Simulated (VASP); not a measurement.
# Sc15VN16 (Im-3m) in VASP: notebook

The runs below take Sc15VN16 through relaxation of cell and atoms, with PBE.

Everything below comes from runs of VASP 6.6.1. Logs are shortened: lines on timing, memory, paths and dates and some standing lists are left out, and cuts for length are marked.

## 1. The crystal as given

Symmetry: Im-3m, No. 229, cubic system. Conventional cell: a = 8.638 Å, b = 8.638 Å, c = 8.638 Å, α = 90.00°, β = 90.00°, γ = 90.00°. Sc (site symmetry mm2) has 6 N at 2.16 Å as nearest neighbours. Around Sc (site symmetry 4/mmm) lie 6 N at 2.16 Å. V (site symmetry m-3m) has 6 N at 2.16 Å as nearest neighbours. N (site symmetry 4mm) is surrounded by 5 Sc at 2.16 Å and 1 V at 2.16 Å. N (site symmetry -4m2) is surrounded by 6 Sc at 2.16 Å. N (site symmetry -3m) is surrounded by 6 Sc at 2.16 Å.

The cell was built by a generator and needn't be a form met in nature.

## 2. Relaxation of cell and atoms, PBE

Input file INCAR:

```
ALGO = Normal
EDIFF = 1E-6
EDIFFG = -0.01
ENCUT = 600
GGA = PE
IBRION = 2
ISIF = 3
ISMEAR = 1
KPAR = 8
LASPH = T
LCHARG = F
LREAL = Auto
LWAVE = F
NELM = 80
NSW = 90
PREC = Accurate
SIGMA = 0.1
```

Input file KPOINTS:

```
k-points
0
Gamma
  6 6 6
```

Input file POSCAR:

```
Sc15VN16
1.0
   -4.3189244100      4.3189244100     -4.3189244100
    4.3189244100      4.3189244100      4.3189244100
    4.3189244100     -4.3189244100     -4.3189244100
Sc V N
15 1 16
Direct
    0.2500000000      0.0000000000      0.7500000000
    0.0000000000      0.2500000000      0.7500000000
    0.5000000000      0.0000000000      0.5000000000
    0.7500000000      0.5000000000      0.7500000000
    0.2500000000      0.2500000000      0.5000000000
    0.5000000000      0.7500000000      0.7500000000
    0.0000000000      0.5000000000      0.5000000000
    0.7500000000      0.0000000000      0.2500000000
    0.5000000000      0.2500000000      0.2500000000
    0.7500000000      0.7500000000      0.5000000000
    0.0000000000      0.0000000000      0.0000000000
    0.2500000000      0.5000000000      0.2500000000
    0.0000000000      0.7500000000      0.2500000000
    0.7500000000      0.2500000000      0.0000000000
    0.5000000000      0.5000000000      0.0000000000
    0.2500000000      0.7500000000      0.0000000000
    0.2500000000      0.5000000000      0.7500000000
    0.0000000000      0.7500000000      0.7500000000
    0.5000000000      0.5000000000      0.5000000000
    0.7500000000      0.0000000000      0.7500000000
    0.2500000000      0.7500000000      0.5000000000
    0.5000000000      0.2500000000      0.7500000000
    0.0000000000      0.0000000000      0.5000000000
    0.7500000000      0.5000000000      0.2500000000
    0.5000000000      0.7500000000      0.2500000000
    0.7500000000      0.2500000000      0.5000000000
    0.0000000000      0.5000000000      0.0000000000
    0.2500000000      0.0000000000      0.2500000000
    0.0000000000      0.2500000000      0.2500000000
    0.7500000000      0.7500000000      0.0000000000
    0.5000000000      0.0000000000      0.0000000000
    0.2500000000      0.2500000000      0.0000000000
```

Potentials or basis: VASP PAW PBE potentials, release 64 (Sc_sv, V_sv, N).

Run with:

```
> cat potpaw_PBE.64/Sc_sv/POTCAR potpaw_PBE.64/V_sv/POTCAR potpaw_PBE.64/N/POTCAR > POTCAR
> mpirun -np 8 vasp_std > vasp.out
```

OUTCAR:

```text
EDIFF = 1E-6
   EDIFFG = -0.01
   ENCUT = 600
   GGA = PE
   IBRION = 2
   ISIF = 3
   ISMEAR = 1
   LASPH = T
   LREAL = Auto
   NELM = 80
   NSW = 90
   PREC = Accurate

 ion  position               nearest neighbor table
   1  0.250  0.000  0.750-  18 2.16  21 2.16  22 2.16  23 2.16  31 2.16  32 2.16  14 3.05  15 3.05
                             7 3.05  10 3.05   6 3.05   9 3.05  11 3.05   2 3.05   3 3.05  13 3.05
   2  0.000  0.250  0.750-  17 2.16  20 2.16  23 2.16  26 2.16  27 2.16  32 2.16  15 3.05  16 3.05
                            10 3.05   3 3.05   7 3.05  11 3.05  12 3.05  14 3.05   1 3.05   8 3.05
   3  0.500  0.000  0.500-  20 2.16  21 2.16  22 2.16  25 2.16  26 2.16  28 2.16   2 3.05   4 3.05
                            12 3.05  13 3.05   5 3.05   6 3.05   8 3.05   9 3.05  10 3.05  16 3.05
   4  0.750  0.500  0.750-  18 2.16  19 2.16  22 2.16  26 2.16  27 2.16  30 2.16  11 3.05  16 3.05
                             3 3.05   5 3.05  10 3.05   2 3.05  13 3.05  14 3.05  15 3.05   9 3.05
   5  0.250  0.250  0.500-  17 2.16  19 2.16  22 2.16  23 2.16  28 2.16  29 2.16   4 3.05   6 3.05
                            13 3.05   8 3.05   1 3.05   2 3.05   7 3.05   9 3.05  12 3.05  11 3.05
   6  0.500  0.750  0.750-  17 2.16  19 2.16  20 2.16  21 2.16  30 2.16  31 2.16  11 3.05  14 3.05
                             5 3.05   7 3.05   8 3.05  10 3.05   1 3.05   3 3.05  15 3.05  12 3.05
   7  0.000  0.500  0.500-  17 2.16  18 2.16  21 2.16  24 2.16  26 2.16  29 2.16   1 3.05   6 3.05
                             8 3.05   9 3.05   5 3.05   2 3.05  10 3.05  12 3.05  13 3.05  14 3.05
   8  0.750  0.000  0.250-  23 2.16  25 2.16  26 2.16  29 2.16  30 2.16  31 2.16   5 3.05   7 3.05
                            15 3.05  16 3.05   3 3.05   9 3.05  10 3.05  11 3.05  13 3.05   6 3.05
   9  0.500  0.250  0.250-  19 2.16  24 2.16  26 2.16  28 2.16  31 2.16  32 2.16   7 3.05  10 3.05
[... 17 lines left out ...]
  19  0.500  0.500  0.500-   4 2.16   5 2.16   6 2.16   9 2.16  10 2.16  12 2.16
  20  0.750  0.000  0.750-   2 2.16   3 2.16   6 2.16  10 2.16  11 2.16  14 2.16
  21  0.250  0.750  0.500-   1 2.16   3 2.16   6 2.16   7 2.16  12 2.16  13 2.16
  22  0.500  0.250  0.750-   1 2.16   3 2.16   4 2.16   5 2.16  14 2.16  15 2.16
[... 8 lines left out ...]
  31  0.500  0.000  0.000-   1 2.16   6 2.16   8 2.16   9 2.16  14 2.16  16 2.16
  32  0.250  0.250  0.000-   1 2.16   2 2.16   9 2.16  11 2.16  12 2.16  15 2.16

  LATTYP: Found a body centered cubic cell.
 ALAT       =     8.6378488200

  Lattice vectors:

 A1 = (  -4.3189244100,   4.3189244100,  -4.3189244100)
 A2 = (   4.3189244100,   4.3189244100,   4.3189244100)
 A3 = (   4.3189244100,  -4.3189244100,  -4.3189244100)

Analysis of symmetry for initial positions (statically):
=====================================================================
 Subroutine PRICEL returns:
 Original cell was already a primitive cell.

 Routine SETGRP: Setting up the symmetry group for a
 body centered cubic supercell.

 Subroutine GETGRP returns: Found 48 space group operations
 (whereof  4 operations were pure point group operations)
 out of a pool of 48 trial point group operations.

The static configuration has the point symmetry C_2v.
 The point group associated with its full space group is O_h .

Analysis of symmetry for dynamics (positions and initial velocities):
=====================================================================
 Subroutine PRICEL returns:
 Original cell was already a primitive cell.

 Routine SETGRP: Setting up the symmetry group for a
 body centered cubic supercell.

 Subroutine GETGRP returns: Found 48 space group operations
 (whereof  4 operations were pure point group operations)
 out of a pool of 48 trial point group operations.

The dynamic configuration has the point symmetry C_2v.
 The point group associated with its full space group is O_h .

 Subroutine INISYM returns: Found 48 space group operations
 (whereof  4 operations are pure point group operations),
 and found     1 'primitive' translations

----------------------------------------------------------------------------------------

                                     Primitive cell

  volume of cell :     322.2455

  direct lattice vectors                    reciprocal lattice vectors
    -4.318924410  4.318924410 -4.318924410     0.000000000  0.115769565 -0.115769565
     4.318924410  4.318924410  4.318924410     0.115769565  0.115769565  0.000000000
     4.318924410 -4.318924410 -4.318924410     0.115769565  0.000000000 -0.115769565

  length of vectors
     7.480596512  7.480596512  7.480596512     0.163722889  0.163722889  0.163722889

  position of ions in fractional coordinates (direct lattice)
     0.250000000  0.000000000  0.750000000
     0.000000000  0.250000000  0.750000000
     0.500000000  0.000000000  0.500000000
     0.750000000  0.500000000  0.750000000
     0.250000000  0.250000000  0.500000000
[... 44 lines left out ...]
   NELM   =     80;   NELMIN=  2; NELMDL= -5     # of ELM steps
   EDIFF  = 0.1E-05   stopping-criterion for ELM
   LREAL  =      T    real-space projection
   EDIFFG = -.1E-01   stopping-criterion for IOM
   NSW    =     90    number of steps for IOM
   IBRION =      2    ionic relax: 0-MD 1-quasi-New 2-CG
   NFREE  =      1    steps in history (QN), initial steepest desc. (CG)
   ISIF   =      3    stress and relaxation
   ISYM   =      2    0-nonsym 1-usesym 2-fastsym
   POTIM  = 0.5000    time-step for ionic-motion
   TEBEG  =    0.0;   TEEND  =   0.0 temperature during run
   PSTRESS=    0.0 pullay stress
   NELECT =     258.0000    total number of electrons
   NUPDOWN=      -1.0000    fix difference up-down
   EMIN   =  10.00;   EMAX   =-10.00  energy-range for DOS
   EFERMI =   0.00;   METHOD = LEGACY
   ISMEAR =     1;   SIGMA  =   0.10  broadening in eV -4-tet -1-fermi 0-gaus
   EFERMI_NEDOS =   21; number of points for ismear=-14 and -15
   IALGO  =     38    algorithm
   IMIX   =      4    mixing-type and parameters
     AMIX     =   0.40;   BMIX     =  1.00
     AMIX_MAG =   1.60;   BMIX_MAG =  1.00
  volume/ion in A,a.u.               =      10.07        67.96
  Fermi-wavevector in a.u.,A,eV,Ry     =   1.520148  2.872663 31.441012  2.310849
  Thomas-Fermi vector in A             =   2.629038
   LORBIT       =      0    0 simple, 1 ext, 2 COOP (PROOUT), +10 PAW based schemes
   GGA     = PE    functional components
   LHFCALC =     F    Hartree Fock is set to
   AEXX    =    0.0000 exact exchange contribution
   IVDW    =     0    specifies the selected vdW correction
   LEPSILON=     F    determine dielectric tensor
   LRPA    =     F    only Hartree local field effects (RPA)
 conjugate gradient relaxation of ions
 non-spin polarized calculation
 Methfessel and Paxton  Order N= 1 SIGMA  =   0.10
  energy-cutoff  :      600.00
  volume of cell :      322.25
 maximum number of plane-waves:     10798
   NGX = 29   NGY = 29   NGZ = 29

--------------------------------------- Ionic step        1  -------------------------------------------

 number of electron     258.0000027 magnetization

 Free energy of the ion-electron system (eV)
  ---------------------------------------------------
  ext. energy  EPLUGINS =         0.00000000
  ---------------------------------------------------
  free energy    TOTEN  =      -291.56551940 eV

  energy without entropy =     -291.56015068  energy(sigma->0) =     -291.56372983

------------------------ aborting loop because EDIFF is reached ----------------------------------------

  FORCE on cell =-STRESS in cart. coord.  units (eV):
  Direction    XX          YY          ZZ          XY          YZ          ZX
  --------------------------------------------------------------------------------------
  -------------------------------------------------------------------------------------
  Total       59.7980866     59.7980866     59.7980866     -0.0000000      0.0000000     -0.0000000
  in kB      297.3110631    297.3110631    297.3110631     -0.0000000      0.0000000     -0.0000000
  external PRESSURE =     297.3110631 kB  Pullay stress =       0.0000000 kB
[... 179 lines left out ...]
  FREE ENERGIE OF THE ION-ELECTRON SYSTEM (eV)
  ---------------------------------------------------
  free  energy   TOTEN  =      -295.0658973184 eV

  energy  without entropy=     -295.0645279026  energy(sigma->0) =     -295.06544085

[... ionic steps 4 to 7 ...]

--------------------------------------- Ionic step        8  -------------------------------------------

 number of electron     257.9999994 magnetization

------------------------ aborting loop because EDIFF is reached ----------------------------------------
[... 127 lines left out ...]
--------------------------------------- Ionic step       10  -------------------------------------------

 number of electron     258.0000001 magnetization

 Free energy of the ion-electron system (eV)
  ---------------------------------------------------
  ext. energy  EPLUGINS =         0.00000000
  ---------------------------------------------------
  free energy    TOTEN  =      -295.19187063 eV

  energy without entropy =     -295.18782435  energy(sigma->0) =     -295.19052187

 E-fermi :   6.4120     XC(G=0): -11.9823

 val. band max:        6.4085991136   @ k =   0.1667   0.1667   0.0000
 cond. band min:       6.4208118759   @ k =   0.3333   0.0000   0.0000
 fundamental gap:      0.0122127623
 Fermi energy:         6.4120208539

 k-point     1 :       0.0000    0.0000    0.0000
  band No.  band energies     occupation
      1     -59.1915      2.00000
      2     -42.4732      2.00000
      3     -42.4569      2.00000
      4     -42.4569      2.00000
      5     -42.3135      2.00000
      6     -42.2646      2.00000
[... 2293 lines left out ...]
    140       9.3355      0.00000
    141       9.3355      0.00000
 [bands above 141 left out]

------------------------ aborting loop because EDIFF is reached ----------------------------------------

  FORCE on cell =-STRESS in cart. coord.  units (eV):
  Direction    XX          YY          ZZ          XY          YZ          ZX
  --------------------------------------------------------------------------------------
  -------------------------------------------------------------------------------------
  Total       -0.0255502     -0.0255502     -0.0255502     -0.0000000      0.0000000      0.0000000
  in kB       -0.1133428     -0.1133428     -0.1133428     -0.0000000      0.0000000      0.0000000
  external PRESSURE =      -0.1133428 kB  Pullay stress =       0.0000000 kB
[... 47 lines left out ...]
  FREE ENERGIE OF THE ION-ELECTRON SYSTEM (eV)
  ---------------------------------------------------
  free  energy   TOTEN  =      -295.1918706284 eV

  energy  without entropy=     -295.1878243535  energy(sigma->0) =     -295.19052187

 reached required accuracy - stopping structural energy minimisation
```

Wall time 49 min (8 MPI ranks of Intel Xeon 6975P-C (Granite Rapids), shared host); peak memory 1 GiB.

Results:

```
Free energy                            : -295.1919 eV
Relaxed volume                         : 11.29 Å³/atom
Relaxed cell                           : a = 7.770 Å, b = 7.770 Å, c = 7.770 Å, α = 109.47°, β = 109.47°, γ = 109.47°
Space group after relaxing (to 0.05 Å) : Im-3m (No. 229)
Energy gained by relaxing              : 113.3 meV/atom
Ionic steps                            : 10
Pressure after relaxing                : 0.0 GPa
Band gap on the k mesh                 : none (metal or under the smearing width)
```

The path:
```
step  energy change (eV)  largest force (eV/Å)  pressure (GPa)  volume (Å³)
   1              0.0000                1.4484           29.73       322.25
   2              0.7456                0.1605          -21.91       417.49
   3             -3.5004                0.6542           -1.24       363.53
   4             -3.5035                0.6704           -0.58       362.34
   5             -3.5027                0.6820           -0.11       361.51
   6             -3.5954                0.3449            0.26       360.72
   7             -3.6238                0.0048            0.68       359.95
   8             -3.6238                0.0186            0.66       359.99
   9             -3.6232                0.0175           -0.76       362.49
  10             -3.6264                0.0008           -0.01       361.17
```

Final structure:
```xyz
32
Lattice="-4.4863 4.4863 -4.4863 4.4863 4.4863 4.4863 4.4863 -4.4863 -4.4863" Properties=species:S:1:pos:R:3 pbc="T T T"
Sc    6.7294    2.2353   -0.0078
Sc    4.4940   -2.2353   -2.2431
Sc    4.4785    4.4862    0.0078
Sc    2.2431    2.2509   -4.4940
Sc    2.2431    0.0000   -2.2431
Sc    4.4940    2.2353   -2.2431
Sc    4.4940    0.0000   -0.0078
Sc    2.2431    6.7216    0.0078
Sc   -0.0078    2.2353   -2.2431
Sc    2.2431    4.4862   -2.2431
Sc    4.4785    4.4862    4.4785
Sc    2.2431    2.2509    0.0078
Sc    4.4785    2.2509    2.2431
Sc   -2.2431    4.4862   -2.2431
Sc    0.0078    4.4862    0.0078
V     2.2431    4.4862    2.2431
N     4.5781    0.0000   -2.2431
N     6.7294    0.0000   -0.0919
N     2.2431    2.2431   -2.2431
N     0.0000    0.0000   -6.7294
N     4.4862    2.2431    0.0000
N     2.2431    0.0000   -4.4862
N     2.2431   -2.2431   -2.2431
N     0.0000    4.4862   -2.2431
N     2.2431    4.4862    0.0919
N     0.0000    2.2431   -4.4862
N     2.2431    2.3350    2.2431
N     4.3944    4.4862    2.2431
N     2.2431    0.0000    0.0000
N     0.0000    6.7294    0.0000
N     2.2431    6.6375    2.2431
N     0.0000    2.2431    0.0000
```

Caveat: the run has no spin polarisation. With open d or f shells a metallic result of PBE can be an artefact of self-interaction; +U or a hybrid may open a gap.

## 3. Relaxation of cell and atoms, PBE

This run uses another cell than the first one, of 11.29 Å³/atom, 1.121 times its volume.

Changes to INCAR since step 2:

```diff
@@ -1,4 +1,4 @@
 ALGO = Normal
-EDIFF = 1E-6
-EDIFFG = -0.01
+EDIFF = 1E-7
+EDIFFG = -0.005
 ENCUT = 600
```

KPOINTS is that of step 2.

Input file POSCAR:

```
Sc15VN16                                
1.0
   -4.4862503768      4.4862503768     -4.4862503768
    4.4862503768      4.4862503768      4.4862503768
    4.4862503768     -4.4862503768     -4.4862503768
  Sc              V               N             
    15     1    16
Direct
     0.2500000000000000    0.9991327340139478    0.7508672659860522
     0.0008672659860522    0.2517345319721044    0.7508672659860522
     0.4991327340139479    0.9991327340139478    0.4982654680278956
     0.7517345319721043    0.5008672659860522    0.7508672659860522
     0.2500000000000000    0.2500000000000000    0.5000000000000000
     0.4991327340139479    0.7500000000000000    0.7508672659860522
     0.0008672659860522    0.5008672659860522    0.5017345319721043
     0.7482654680278957    0.9991327340139478    0.2491327340139478
     0.4991327340139479    0.2482654680278957    0.2491327340139478
     0.7500000000000000    0.7500000000000000    0.5000000000000000
     0.0008672659860522    0.9991327340139478    0.0000000000000000
     0.2500000000000000    0.5008672659860522    0.2491327340139478
     0.0008672659860522    0.7500000000000000    0.2491327340139478
     0.7500000000000000    0.2500000000000000    0.0000000000000000
     0.4991327340139479    0.5008672659860522    0.0000000000000000
     0.2500000000000000    0.7500000000000000    0.0000000000000000
     0.2500000000000000    0.5102371932555014    0.7602371932555014
     0.0102371932555015    0.7500000000000000    0.7602371932555014
     0.5000000000000000    0.5000000000000000    0.5000000000000000
     0.7500000000000000    0.0000000000000000    0.7500000000000000
     0.2500000000000000    0.7500000000000000    0.5000000000000000
     0.5000000000000000    0.2500000000000000    0.7500000000000000
     0.0000000000000000    0.0000000000000000    0.5000000000000000
     0.7500000000000000    0.5000000000000000    0.2500000000000000
     0.4897628067444986    0.7500000000000000    0.2397628067444985
     0.7500000000000000    0.2500000000000000    0.5000000000000000
     0.0102371932555015    0.5102371932555014    0.0000000000000000
     0.2500000000000000    0.9897628067444986    0.2397628067444985
     0.0000000000000000    0.2500000000000000    0.2500000000000000
     0.7500000000000000    0.7500000000000000    0.0000000000000000
     0.4897628067444986    0.9897628067444986    0.0000000000000000
     0.2500000000000000    0.2500000000000000    0.0000000000000000
```

Potentials or basis: VASP PAW PBE potentials, release 64 (Sc_sv, V_sv, N).

Run with:

```
> cat potpaw_PBE.64/Sc_sv/POTCAR potpaw_PBE.64/V_sv/POTCAR potpaw_PBE.64/N/POTCAR > POTCAR
> mpirun -np 8 vasp_std > vasp.out
```

Wall time 12 min (8 MPI ranks of Intel Xeon 6975P-C (Granite Rapids), shared host); peak memory 1 GiB.

It converged, with:

```yaml
Free_energy: -295.2418 eV
Pressure_after_relaxing: -0.1 GPa
Band_gap_on_the_k_mesh: none (metal or under the smearing width)
```

Final structure:
```
Sc V N
1.0
    -4.48625    4.48625   -4.48625
     4.48625    4.48625    4.48625
     4.48625   -4.48625   -4.48625
Sc V N
15 1 16
Direct
  0.25000 0.99913 0.75087
  0.00087 0.25173 0.75087
  0.49913 0.99913 0.49827
  0.75173 0.50087 0.75087
  0.25000 0.25000 0.50000
  0.49913 0.75000 0.75087
  0.00087 0.50087 0.50173
  0.74827 0.99913 0.24913
  0.49913 0.24827 0.24913
  0.75000 0.75000 0.50000
  0.00087 0.99913 0.00000
  0.25000 0.50087 0.24913
  0.00087 0.75000 0.24913
  0.75000 0.25000 0.00000
  0.49913 0.50087 0.00000
  0.25000 0.75000 0.00000
  0.25000 0.51024 0.76024
  0.01024 0.75000 0.76024
  0.50000 0.50000 0.50000
  0.75000 0.00000 0.75000
  0.25000 0.75000 0.50000
  0.50000 0.25000 0.75000
  0.00000 0.00000 0.50000
  0.75000 0.50000 0.25000
  0.48976 0.75000 0.23976
  0.75000 0.25000 0.50000
  0.01024 0.51024 0.00000
  0.25000 0.98976 0.23976
  0.00000 0.25000 0.25000
  0.75000 0.75000 0.00000
  0.48976 0.98976 0.00000
  0.25000 0.25000 0.00000
```

Levels at points of the mesh, in eV from the Fermi level:
```tsv
k point	band 125	band 126	band 127	band 128	band 129	band 130	band 131	band 132	band 133	band 134
(0.00, 0.00, 0.00)	-1.60	-0.86	-0.86	-0.86	-0.65	-0.65	-0.65	0.74	0.74	0.74
(0.50, 0.00, 0.00)	-2.12	-2.10	-1.73	-1.63	0.17	0.25	0.28	0.99	1.08	1.45
(0.50, 0.50, 0.50)	-1.54	-1.43	-1.43	-1.43	-0.16	-0.16	-0.16	0.43	0.47	0.47
```

Caveat: the relaxation stopped at its first step, so nothing moved; the run has no spin polarisation. With open d or f shells a metallic result of PBE can be an artefact of self-interaction; +U or a hybrid may open a gap.
